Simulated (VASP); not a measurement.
# K2TiBrCl5 (a cell with a defect) in VASP: single point with r2SCAN

Aim: the single point of K2TiBrCl5 (a cell with a defect) with r2SCAN.

All numbers are computed with VASP 6.6.1; they aren't measurements. Logs are shortened: lines on timing, memory, paths and dates and some standing lists are left out, and cuts for length are marked.

## Step 1: The structure

The cell holds a defect, 9 atoms: a = 7.117 Å, b = 7.036 Å, c = 6.975 Å, α = 60.69°, β = 60.03°, γ = 58.36°.

The cell was built by a generator and needn't be a form met in nature.

## Step 2: Single point, r2SCAN

INCAR

```
SYSTEM = K2TiBrCl5
ALGO = Normal
EDIFF = 1E-6
ENCUT = 520
ISIF = 2
ISMEAR = -1
LASPH = .TRUE.
LCHARG = .FALSE.
LMIXTAU = .TRUE.
LREAL = .FALSE.
LWAVE = .FALSE.
METAGGA = R2SCAN
NBANDS = 46
NELECT = 71.0
NELM = 80
PREC = Accurate
SIGMA = 0.1
```

KPOINTS

```
Automatic mesh
0
Gamma
  3 3 3
  0.5 0 0.5
```

POSCAR

```
K2TiBrCl5
1.0
    0.0212160000      4.9581980000      5.1050430000
    4.8607980000      0.0397160000      5.0865440000
    4.8923710000      4.9712720000      0.0081430000
Cl Br K Ti
5 1 2 1
Direct
    0.7611960000      0.2395890000      0.2448990000
    0.2383010000      0.7568490000      0.2348490000
    0.2504100000      0.7568800000      0.7630250000
    0.7636380000      0.2374850000      0.7579080000
    0.2403230000      0.2450160000      0.7584470000
    0.7505110000      0.7621060000      0.2345950000
    0.2603980000      0.2432910000      0.2694520000
    0.7508810000      0.7508190000      0.7568650000
    0.0020930000      0.9997010000      0.0006320000
```

Potentials or basis: VASP PAW PBE potentials, release 64 (Cl, Br, K_sv, Ti_sv).

Command:

```sh
$ cat potpaw_PBE.64/Cl/POTCAR potpaw_PBE.64/Br/POTCAR potpaw_PBE.64/K_sv/POTCAR potpaw_PBE.64/Ti_sv/POTCAR > POTCAR
$ mpirun -np 1 vasp_std > vasp.out
```

OUTCAR:

```text
SYSTEM = K2TiBrCl5
   EDIFF = 1E-6
   ENCUT = 520
   ISIF = 2
   ISMEAR = -1
   LASPH = .TRUE.
   LREAL = .FALSE.
   METAGGA = R2SCAN
   NELECT = 71.0
   NELM = 80
   PREC = Accurate

 ion  position               nearest neighbor table
   1  0.761  0.240  0.245-   9 2.36
   2  0.238  0.757  0.235-   9 2.33
   3  0.250  0.757  0.763-   9 2.34
   4  0.764  0.237  0.758-   9 2.38
   5  0.240  0.245  0.758-   9 2.46
   6  0.751  0.762  0.235-   9 2.49
   7  0.260  0.243  0.269-
   8  0.751  0.751  0.757-
   9  0.002  1.000  0.001-   2 2.33   3 2.34   1 2.36   4 2.38   5 2.46   6 2.49

  Warning from LATTYP: Got some problem with cell dimensions!
  Tried to take original basis but could not verify dimensions!
  LATTYP: Found a triclinic cell.
 ALAT       =     7.0357561371
 B/A-ratio  =     1.4473901481
 C/A-ratio  =     0.9913471429
 COS(alpha) =     0.0023187596
 COS(beta)  =     0.4894631592
 COS(gamma) =     0.7222655457

  Lattice vectors:

 A1 = (  -4.8607980000,  -0.0397160000,  -5.0865440000)
 A2 = (   0.0103570000,  -0.0266420000, -10.1834440000)
 A3 = (  -4.8923710000,  -4.9712720000,  -0.0081430000)

Analysis of symmetry for initial positions (statically):
=====================================================================
 Subroutine PRICEL returns:
 Original cell was already a primitive cell.

 Routine SETGRP: Setting up the symmetry group for a
 triclinic supercell.

 Subroutine GETGRP returns: Found  1 space group operations
 (whereof  1 operations were pure point group operations)
 out of a pool of  2 trial point group operations.

The static configuration has the point symmetry C_1 .

Analysis of symmetry for dynamics (positions and initial velocities):
=====================================================================
 Subroutine PRICEL returns:
 Original cell was already a primitive cell.

 Routine SETGRP: Setting up the symmetry group for a
 triclinic supercell.

 Subroutine GETGRP returns: Found  1 space group operations
 (whereof  1 operations were pure point group operations)
 out of a pool of  2 trial point group operations.

The dynamic configuration has the point symmetry C_1 .

 Subroutine INISYM returns: Found  1 space group operations
 (whereof  1 operations are pure point group operations),
 and found     1 'primitive' translations

[... 103 lines left out ...]
   ISIF   =      2    stress and relaxation
   ISYM   =      2    0-nonsym 1-usesym 2-fastsym
   POTIM  = 0.5000    time-step for ionic-motion
   TEBEG  =    0.0;   TEEND  =   0.0 temperature during run
   PSTRESS=    0.0 pullay stress
   NELECT =      71.0000    total number of electrons
   NUPDOWN=      -1.0000    fix difference up-down
   EMIN   =  10.00;   EMAX   =-10.00  energy-range for DOS
   EFERMI =   0.00;   METHOD = LEGACY
   ISMEAR =    -1;   SIGMA  =   0.10  broadening in eV -4-tet -1-fermi 0-gaus
   EFERMI_NEDOS =   21; number of points for ismear=-14 and -15
   IALGO  =     38    algorithm
   IMIX   =      4    mixing-type and parameters
     AMIX     =   0.40;   BMIX     =  1.00
     AMIX_MAG =   1.60;   BMIX_MAG =  1.00
  volume/ion in A,a.u.               =      27.22       183.72
  Fermi-wavevector in a.u.,A,eV,Ry     =   1.083327  2.047191 15.967764  1.173598
  Thomas-Fermi vector in A             =   2.219390
   LORBIT       =      0    0 simple, 1 ext, 2 COOP (PROOUT), +10 PAW based schemes
   METAGGA = R2SCAN    functional components
   LHFCALC =     F    Hartree Fock is set to
   AEXX    =    0.0000 exact exchange contribution
   IVDW    =     0    specifies the selected vdW correction
   LEPSILON=     F    determine dielectric tensor
   LRPA    =     F    only Hartree local field effects (RPA)
 non-spin polarized calculation
  energy-cutoff  :      520.00
  volume of cell :      245.02
 maximum number of plane-waves:      6622
 NGX is ok and might be reduce to    54
   NGX = 27   NGY = 27   NGZ = 25

 number of electron      70.9999998 magnetization

 Free energy of the ion-electron system (eV)
  ---------------------------------------------------
  ext. energy  EPLUGINS =         0.00000000
  ---------------------------------------------------
  free energy    TOTEN  =       -85.95569836 eV

  energy without entropy =      -85.72451817  energy(sigma->0) =      -85.84010827

 E-fermi :  -0.6972     XC(G=0):  -8.5913

 val. band max:       -0.7456801299   @ k =  -0.1667  -0.0000   0.1667
 cond. band min:      -0.6210040714   @ k =   0.5000  -0.0000   0.5000
 fundamental gap:      0.1246760585
 Fermi energy:        -0.6972064865

 k-point     1 :       0.1667    0.0000    0.1667
  band No.  band energies     occupation
      1     -60.0824      2.00000
      2     -35.2142      2.00000
      3     -35.2083      2.00000
      4     -35.2055      2.00000
      5     -29.1872      2.00000
      6     -29.1822      2.00000
[... 675 lines left out ...]
     45       8.8200      0.00000
     46       9.0664      0.00000

------------------------ aborting loop because EDIFF is reached ----------------------------------------

  FORCE on cell =-STRESS in cart. coord.  units (eV):
  Direction    XX          YY          ZZ          XY          YZ          ZX
  --------------------------------------------------------------------------------------
  -------------------------------------------------------------------------------------
  Total       -7.3551707     -7.5198291     -8.8343299     -0.0570744     -0.1089187     -0.0246149
  in kB      -48.0949281    -49.1716170    -57.7670424     -0.3732054     -0.7122113     -0.1609548
  external PRESSURE =     -51.6778625 kB  Pullay stress =       0.0000000 kB

 VOLUME and BASIS-vectors are now :
 -----------------------------------------------------------------------------
  energy-cutoff  :      520.00
  volume of cell :      245.02
      direct lattice vectors                 reciprocal lattice vectors
     0.021216000  4.958198000  5.105043000    -0.103200242  0.101402067  0.097828358
     4.860798000  0.039716000  5.086544000     0.103412111 -0.101932276  0.098570456
     4.892371000  4.971272000  0.008143000     0.102102665  0.100834720 -0.098358567

 POSITION                                       TOTAL-FORCE (eV/Angst)
 -----------------------------------------------------------------------------------
      2.37888      5.00114      5.10661        -0.308086     -0.051912     -0.004688
      4.83291      2.37910      5.06819         0.088174     -0.083338     -0.016583
      7.41735      5.06485      5.13447         0.090116     -0.090278     -0.030109
      4.87854      7.56347      5.11255         0.050682      0.372221      0.047694
      4.90668      4.97175      2.47932         0.038739     -0.005695     -0.760203
      4.86809      4.91769      7.70979         0.014646      0.140935     -0.232907
      2.50637      2.64029      2.56905         0.013359     -0.122088     -0.007269
      7.36837      7.51542      7.65852        -0.068137     -0.057044      0.010942
      4.86248      0.05322      5.09571         0.080507     -0.102799      0.993122
 -----------------------------------------------------------------------------------
    total drift:                                0.000511     -0.000375      0.000970

  FREE ENERGIE OF THE ION-ELECTRON SYSTEM (eV)
  ---------------------------------------------------
  free  energy   TOTEN  =       -85.9556983638 eV

  energy  without entropy=      -85.7245181693  energy(sigma->0) =      -85.84010827
```

OSZICAR:

```text
N       E                     dE             d eps       ncg     rms          rms(c)
DAV:   1     0.604698696878E+03    0.60470E+03   -0.32191E+04  1288   0.142E+03
DAV:   2    -0.393764307602E+02   -0.64408E+03   -0.62737E+03  1648   0.376E+02
DAV:   3    -0.105044763463E+03   -0.65668E+02   -0.65136E+02  1720   0.118E+02
[... 10 lines left out ...]
DAV:  14    -0.859549018043E+02   -0.25266E-02   -0.62548E-04  1512   0.191E-01    0.774E-02
DAV:  15    -0.859555848603E+02   -0.68306E-03   -0.32275E-04  1706   0.130E-01    0.301E-02
DAV:  16    -0.859556725114E+02   -0.87651E-04   -0.36203E-05  1456   0.394E-02    0.119E-02
DAV:  17    -0.859556951748E+02   -0.22663E-04   -0.29316E-05  1496   0.425E-02    0.472E-03
DAV:  18    -0.859556980587E+02   -0.28839E-05   -0.43509E-06  1456   0.155E-02    0.326E-03
DAV:  19    -0.859556983638E+02   -0.30513E-06   -0.69022E-07   928   0.589E-03
   1 F= -.85955698E+02 E0= -.85840108E+02  d E =-.231180E+00
```

Run time: 10 min. Hardware: 1 thread of Intel Xeon Platinum 8488C (Sapphire Rapids), shared host; peak memory 0.51 GiB.

Results:

```
Free energy            : -85.9557 eV
Largest force          : 1.002 eV/Å
Band gap on the k mesh : none (metal or under the smearing width)
```

Forces in eV/Å, atoms in the order of the input:
```
Cl  -0.308 -0.052 -0.005
Cl   0.088 -0.083 -0.017
Cl   0.090 -0.090 -0.030
Cl   0.051  0.372  0.048
Cl   0.039 -0.006 -0.760
Br   0.015  0.141 -0.233
K    0.013 -0.122 -0.007
K   -0.068 -0.057  0.011
Ti   0.081 -0.103  0.993
```

Levels at points of the mesh, in eV from the Fermi level:
```tsv
k point	band 33	band 34	band 35	band 36	band 37	band 38	band 39	band 40
(0.50, 0.00, 0.50)	-0.73	-0.40	-0.34	0.08	2.40	2.70	2.81	3.88
```

Caveat: the k mesh is coarse (spacing up to 0.37 Å⁻¹), so the values aren't converged; the cell carries a net charge on a neutralising background, which shifts energy and pressure; the cell is charged against a uniform background, so pressure and absolute levels hang on convention; the PAW data sets were made with another functional, which shifts forces and pressure a little; an odd number of electrons without spin polarisation forces a metal; a magnetic or distorted state may lie lower; semilocal functionals often make such compounds metallic where correlation or magnetic order opens a gap, which also shifts bond lengths.
